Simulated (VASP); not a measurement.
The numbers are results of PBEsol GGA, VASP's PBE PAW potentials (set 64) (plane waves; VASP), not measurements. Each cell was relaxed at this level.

Which of these has an unstable (imaginary) mode at Γ?
A. KMgF3, Pm-3m (221)
B. HfB2, P6/mmm (191)
C. Nb2N, P-3m1 (164)
D. TlBiTe2, P4/mmm (123)

D, TlBiTe2, P4/mmm (123). This cell is a hypothetical tetragonal ordering of Tl and Bi on a rocksalt lattice; the known compound is rhombohedral (R-3m), and the instability isn't a statement about that phase. The tetragonal cell's optical Γ-point modes are 64i, 23 (×2), 44, 54 (×2), 101 (×2), 114 cm⁻¹.
